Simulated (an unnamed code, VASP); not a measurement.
# Ni (Ni(110)-(3x1) missing row) in two plane-wave programs

Aim: how closely do two programs agree when they are given the same cell, functional and k mesh? The cell is taken from a series of runs on this material, whose earlier steps may have relaxed, scaled, displaced or heated it; both programs get it as it stands.

Method: plane waves, with VASP 6.6.1 beside it; RPBE, in the unnamed code.

## (1) Starting point

The cell holds 14 atoms: 14 Ni. Cell: a = 3.520 Å, b = 7.467 Å, c = 21.978 Å, α = 90.0°, β = 90.0°, γ = 90.0°. Vacuum lies along c.

## (2) the unnamed code: single point, RPBE

The unnamed code runs on its default PAW (the set named soft_2) files.

A single point takes one fixed geometry, so differences don't come from the geometry; what else differs is listed under the comparison.

input.yaml

```yaml
crystal:
  lattice:
    - [3.52, 0.0, 0.0]
    - [0.0, 7.4670476093, 0.0]
    - [0.0, 0.0, 21.9780317396]
  atoms:
    - { symbol: Ni, position: [0.0, 1.7e-09, 0.3867498282], spin: 0.7 }
    - { symbol: Ni, position: [0.0, 0.3333333317, 0.3867498282], spin: 0.7 }
    - { symbol: Ni, position: [0.0, 0.6666666667, 0.3867498282], spin: 0.7 }
    - { symbol: Ni, position: [0.5, 0.1666666667, 0.4433749141], spin: 0.7 }
    - { symbol: Ni, position: [0.5, 0.5000000017, 0.4433749141], spin: 0.7 }
    - { symbol: Ni, position: [0.5, 0.8333333317, 0.4433749141], spin: 0.7 }
    - { symbol: Ni, position: [0.0, -0.0016370614, 0.4974990542], spin: 0.7 }
    - { symbol: Ni, position: [0.0, 0.3349703948, 0.4974990542], spin: 0.7 }
    - { symbol: Ni, position: [0.0, 0.6666666667, 0.5005356756], spin: 0.7 }
    - { symbol: Ni, position: [0.5, 0.1666666667, 0.5561528876], spin: 0.7 }
    - { symbol: Ni, position: [0.5, 0.5015453676, 0.5552853696], spin: 0.7 }
    - { symbol: Ni, position: [0.5, 0.8317879657, 0.5552853696], spin: 0.7 }
    - { symbol: Ni, position: [0.0, 0.0024470241, 0.6048822674], spin: 0.7 }
    - { symbol: Ni, position: [0.0, 0.3308863092, 0.6048822674], spin: 0.7 }
magnetization:
  spin_polarized: true
kpoints:
  mp_grid: { grid: [18, 8, 1] }
hamiltonian:
  xc: rpbe
scf:
  occupations: { method: fermi_dirac, width: 0.05 }
  convergence: { dr2_threshold: 1.0e-09 }
  n_extra_bands: 28
efield:
  axis: 3
  dipole_correction: true
  ramp_position: 0.97
  ramp_width: 0.06
output:
  band_densities: [{ e_range: [-1.0, 0] }, { e_range: [0, 1.0] }]
  write_potential: true
  write_density: true
  volumetric_format: npy
```

Launch:

```bash
dft run input.yaml --threads 4 --pin off --max-ram 12288MiB --backend cpu --events-out ev --progress --plain --runs-dir out
```

Numbers of over 12 decimals in the logs are rounded to 6 here.

Output:

```text
Warning: the band count 154 (scf.n_extra_bands) hosts the net moment |M| = 9.8000 μB (N_el = 252) but caps the reachable moment at 2·n_bands − N_el = 56.0000 μB, below the 158 bands that the automatic rule leaves for it — a moment growing past the seed, or the majority channel's smearing tail, pins there with fewer empty majority states than that count leaves; raise or omit scf.n_extra_bands unless the cap is intended
scf.n_extra_bands = 28 over 126 filled bands (N_el = 252.0): the run solves 154 bands
Engine: dft, aarch64-unknown-linux-gnu
Pseudopotentials: kind: paw
Pseudopotential: Ni, paw, valence charge 18, recommended cutoff 420 eV (normal), Ni.paw
Functional definition: RPBE
  parameter kappa = 0.804
  parameter beta = 0.066725
  exchange = rpbe_x(kappa = kappa, mu = beta*pi^2/3)
  correlation = pbe_c(beta = beta)
Crystal: 14 atoms, lattice volume = 577.671 Å³
Basis set: ecut = 420 eV, 11319 PW (Γ)
Bands: 154, of which v1, the nominal top of the filled ones, is band 126 counted from 1 (125 counted from 0)
Symmetry: 4 space group operations
k-points: 50 of 144
Non-local potential: Ni, projectors of the file, l = 0: 3, l = 1: 2, l = 2: 3, l = 3: 1
PAW form: soft (Blöchl's): semilocal exchange-correlation on the pseudo side does not see the compensation charge
PAW frozen core: Ni, regenerated for the run's functional, and the local potential with it (the file was generated under x = pbe(κ = 0.804, μ = 0.219515), c = pbe(β = 0.066725))
PAW one-centre angular grid: Ni, 590 points (default); XC on 64 Gauss nodes
Initial density: superposition of atomic densities (neutral atoms: chi_scale 0, normalization atom)
Starting moments: Σ|m| = 9.8 μB on 14 of 14 sites
Initial wavefunctions: pseudopotential atomic-orbital guess
Functional: x = rpbe, c = pbe(β = 0.066725)
SCF iter   1: F=—  HF=-81805.098663 eV  |F-HF|=—  |Δ(HF+E_count)|=         —  Δρ=2.87e-2 (↑2.87e-2 ↓2.81e-2)  dr2=1.55e1  dr2_m=3.47e0  M=12.415 μB ∫|m|=12.941 μB  β_m=1.00  ethr=3.10e-3  p=0.000 e·Å  D=6.05e-7 V/Å  ΔV_dip=-0.00 eV  dr2_dipole=1.74e-5  V_vac-E_F(+/−)=6.86/6.86 eV  ⟨swp⟩=9.3  Hψ=75889  notcnv=0  defer=678
Mixer restart at iter 1: flushing history
efield: sawtooth ramp at fractional position 0.9700 (set: `efield.ramp_position`, or a place that a band, a saddle search or an elastic batch's reference lends), width 0.0600; the density the first Hamiltonian is built on has a dipole p = 0.000 e·Å; the dipole correction subtracts the counter field D = 6.05e-7 V/Å, which shifts the + side's vacuum level by -0.00 eV against the − side's; the planar-averaged density in the ramp window peaks in size at 1.5e-5 e/Å³
preconditioner: auto → LDOS  [metal: Δε(μ)=0.003 eV  Ē_g=6.161 eV  σ=0.050 eV  W_gap=0.01  n_scr=126 (ndim 8)  ℏωp=18.3 eV  f_vac=0.651  D(μ)=31.34/eV (n_scr^D=296)]
spin=Collinear: LDOS preconditioning applied to the charge; magnetization (m = ρ↑ − ρ↓) channel mixes plain (no charge-response kernel on spin).
SCF iter   2: F=—  HF=-81807.267641 eV  |F-HF|=—  |Δ(HF+E_count)|=    2.17e0  Δρ=1.27e-2 (↑1.16e-2 ↓1.27e-2)  dr2=4.46e0  dr2_m=1.84e-2  M=11.867 μB ∫|m|=12.944 μB  β_m=0.33  ethr=3.10e-3  p=0.023 e·Å  D=7.36e-3 V/Å  ΔV_dip=-0.16 eV  dr2_dipole=7.26e-4  V_vac-E_F(+/−)=5.72/5.88 eV  ⟨swp⟩=2.7  Hψ=26689  notcnv=0  defer=1220
density mixer auto → msr1: a metal under ldos (density of states about μ 3.48 of a free-electron gas's, 126 screened modes)
SCF iter   3: F=—  HF=-81812.994930 eV  |F-HF|=—  |Δ(HF+E_count)|=    5.73e0  Δρ=9.05e-3 (↑5.24e-3 ↓9.05e-3)  dr2=6.87e-1  dr2_m=1.70e-1  M=11.612 μB ∫|m|=12.893 μB  β_m=0.46  ethr=1.77e-3  p=0.034 e·Å  D=1.05e-2 V/Å  ΔV_dip=-0.23 eV  dr2_dipole=1.15e-3  V_vac-E_F(+/−)=5.01/5.24 eV  ⟨swp⟩=3.0  Hψ=24353  notcnv=0  defer=1228
SCF iter   4: F=—  HF=-81817.330834 eV  |F-HF|=—  |Δ(HF+E_count)|=    4.34e0  Δρ=1.29e-2 (↑4.36e-3 ↓1.29e-2)  dr2=8.14e-1  dr2_m=1.98e-1  M=10.816 μB ∫|m|=12.197 μB  β_m=0.55  ethr=2.72e-4  p=0.025 e·Å  D=7.95e-3 V/Å  ΔV_dip=-0.17 eV  dr2_dipole=3.36e-4  V_vac-E_F(+/−)=4.60/4.78 eV  ⟨swp⟩=3.3  Hψ=26161  notcnv=0  defer=1257
SCF iter   5: F=—  HF=-81818.961113 eV  |F-HF|=—  |Δ(HF+E_count)|=    1.63e0  Δρ=3.66e-3 (↑1.39e-3 ↓3.66e-3)  dr2=1.01e-1  dr2_m=1.27e-2  M=10.434 μB ∫|m|=11.832 μB  β_m=0.68  ethr=2.72e-4  p=0.014 e·Å  D=4.27e-3 V/Å  ΔV_dip=-0.09 eV  dr2_dipole=4.03e-4  V_vac-E_F(+/−)=4.44/4.54 eV  ⟨swp⟩=3.2  Hψ=29076  notcnv=0  defer=1276
SCF iter   6: F=—  HF=-81819.123017 eV  |F-HF|=—  |Δ(HF+E_count)|=   1.62e-1  Δρ=4.21e-3 (↑1.63e-3 ↓4.21e-3)  dr2=1.21e-1  dr2_m=1.24e-2  M=10.203 μB ∫|m|=11.638 μB  β_m=0.84  ethr=3.99e-5  p=0.008 e·Å  D=2.52e-3 V/Å  ΔV_dip=-0.06 eV  dr2_dipole=8.32e-5  V_vac-E_F(+/−)=4.40/4.45 eV  ⟨swp⟩=2.2  Hψ=24722  notcnv=0  defer=1343
[...]
SCF converged after 21 iterations
Magnetization: 10.1223 μB (131.0612 up, 120.9388 down)
Absolute magnetization: 11.5917 μB (∫|ρ↑−ρ↓|, with the PAW one-centre terms)
Spin contamination: 0.1625 ħ² per cell (⟨S²⟩ above its minimum at these occupations)
Per-site moments (μB) at R_I (Å): [(0.795357, 1.004058), (0.795357, 1.004058), (0.823617, 1.026719), (0.713964, 1.018130), (0.709102, 1.013033), (0.709102, 1.013033), (0.746920, 0.973611), (0.746920, 0.973611), (0.731845, 1.015933), (0.683398, 0.988989), (0.738904, 1.002781), (0.738904, 1.002781), (0.843022, 0.973611), (0.843022, 0.973611)]
Free energy (F): -81819.152696 eV
Harris-Foulkes:  -81819.152696 eV  (|F-HF|=6.26e-10)
Internal energy: -81818.934342 eV  (E = F + TS)
E sigma→0 (E₀):  -81819.043519 eV
Entropy (-TS):   -0.218354 eV (-15.597 meV/atom)
Fermi energy:    1.720384 eV
Dipole field:    D = 0.000126 V/Å  (p = 0.000403 e·Å, saw-weighted, corrected)
Work function:   Φ+ = 4.2897 eV   Φ− = 4.2925 eV
Levels:          The Fermi level and band energies are counted from a zero that moves with the ramp; work functions are not
--- Per-component energies (eV) ---
  E_band       = -8082.588006
  E_kinetic    = 3936.832181
  E_local      = -487629.164158  (includes V_loc(G=0)·N_el)
  E_nonlocal   = 8933.588279
  E_hartree    = 237793.897126
  E_xc         = -1171.715352
  E_vxc        = -1506.940855  (∫ρ·V_xc dr)
  E_paw        = -22920.319892  (= ΣΔE_a)
  E_vpaw       = -7404.714044  (= ΣTr[D̂ρ^β])
  E_aug_tail   = 0.007783  (compensation charges beyond the density's cutoff)
  E_efield     = 0.000000  (sawtooth field / dipole correction)
  E_vefield    = 0.006880  (∫n·V_field dr)
  E_ewald      = 179238.560525
  E_core_change = -0.620835  (= ΣΔE_core)
  E_smearing   = -0.218354  (= −TS)
  E_closure    = 0.000000  (closes the sum)
  Σ components = -81819.152696   (vs F -81819.152696, Δ=0.00e0)
--- Band table (eV; the first three rows and the last of 100) ---
  k-point 0 ↑: bands = [... 122 lower, 0.9594, 1.0086, 1.0282, 1.0416, 1.0806, 1.1107, 1.1129, 1.1492, ... 24 higher]
  k-point 1 ↑: bands = [... 122 lower, 0.9642, 1.0073, 1.0557, 1.0609, 1.0960, 1.1169, 1.2034, 1.2270, ... 24 higher]
  k-point 2 ↑: bands = [... 122 lower, 0.9833, 1.0284, 1.0305, 1.0436, 1.0762, 1.0918, 1.2339, 1.2388, ... 24 higher]
  k-point 49 ↓: bands = [... 122 lower, 1.8761, 1.9345, 1.9383, 1.9746, 1.9746, 2.0397, 2.0452, 2.1568, ... 24 higher]
--- Band densities, each state counted as filled ---
  window                                       electrons  max residual (eV)  cut levels
  e_range: [-1, 0]                 15.673611 + 21.347222             4.3e-6           0
  e_range: [0, 1]                   2.222222 + 11.097222             4.1e-4           0
```

The job ended after 13 min (4 threads of Arm Neoverse V2, shared host; peak memory 8.4 GiB).

The column dr2 measures how far the density is from self-consistency, as an energy; F and HF (Harris–Foulkes) agree once it is small.

(Continued in part 2 of 2.)

[Lines on the potential files, build, host, timing and source positions are cut from VASP's logs without a mark.]

[Logs are printed without paths, hosts, clocks, repeated set-up lines and the standing remarks that a program may print on its own settings, such as how far it seeks lower states.]

[Hosts, paths, dates, database ids (printed as entryN), source tags and the programs' standing remarks are cut or masked in the printed files.]

[VASP runs that did not converge can be left out without a line of their own.]
